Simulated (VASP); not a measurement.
OSZICAR of a VASP run on GeSe (space group Pnma):

File OSZICAR:
```
       N       E                     dE             d eps       ncg     rms          rms(c)
DAV:   1     0.940177640619E+03    0.94018E+03   -0.24726E+04  1912   0.263E+03
DAV:   2     0.159134903432E+03   -0.78104E+03   -0.75192E+03  1536   0.791E+02
DAV:   3    -0.164753870815E+02   -0.17561E+03   -0.16661E+03  1704   0.208E+02
DAV:   4    -0.334862099021E+02   -0.17011E+02   -0.16515E+02  1848   0.714E+01
DAV:   5    -0.340653568908E+02   -0.57915E+00   -0.57432E+00  1768   0.129E+01    0.712E+00
DAV:   6    -0.337445915582E+02    0.32077E+00   -0.74052E-01  1984   0.444E+00    0.441E+00
DAV:   7    -0.337331602914E+02    0.11431E-01   -0.33462E-01  2064   0.205E+00    0.131E+00
DAV:   8    -0.337298800040E+02    0.32803E-02   -0.26068E-02  1800   0.119E+00    0.585E-01
DAV:   9    -0.337302871835E+02   -0.40718E-03   -0.75375E-03  1800   0.338E-01    0.137E-01
DAV:  10    -0.337303069871E+02   -0.19804E-04   -0.12028E-03  1936   0.278E-01    0.627E-02
DAV:  11    -0.337303586832E+02   -0.51696E-04   -0.29654E-04  1752   0.876E-02    0.175E-02
DAV:  12    -0.337303643958E+02   -0.57126E-05   -0.29550E-05  1920   0.292E-02    0.119E-02
DAV:  13    -0.337303655938E+02   -0.11980E-05   -0.70996E-06  1464   0.116E-02    0.435E-03
DAV:  14    -0.337303658521E+02   -0.25826E-06   -0.12210E-06  1256   0.592E-03
   1 F= -.33730366E+02 E0= -.33730366E+02  d E =-.929744E-17  mag=    -0.0000     0.0000     0.0000
```

Question: Which electronic solver shows in the log?

Answer: It is blocked Davidson (ALGO = Normal, or the opening steps of other solvers). The INCAR had ALGO = Normal.

Question: How was spin treated?

Answer: With non-collinear spinors: mag has three components.

Question: Can the final energy be trusted as converged?

Answer: The run converged. It stopped with EDIFF = 1E-6, NELM = 100 (PBE GGA with spin-orbit coupling, plane waves, VASP's PBE PAW potentials (set 64)).

The structure comes from a measured GeSe entry (Pnma) of the Crystallography Open Database, whose conditions weren't checked. The cell was scaled slightly from that entry and not relaxed at this level. The k-mesh is coarse (spacing up to 0.55 per Å, 2π included), so the numbers may not be converged in it. The run is one of a series of settings (GGA_COMPAT = .FALSE., LNONCOLLINEAR = .TRUE., LSORBIT = .TRUE., MAGMOM = 0.0 0.0 0.0 0.0 0.0 0.0 0.0 0.0 0.0 0.0 0.0 0.0 0.0 0.0 0.0 0.0 0.0 0.0 0.0 0.0 0.0 0.0 0.0 0.0, program vasp_ncl against the base run), some of them coarse on purpose.
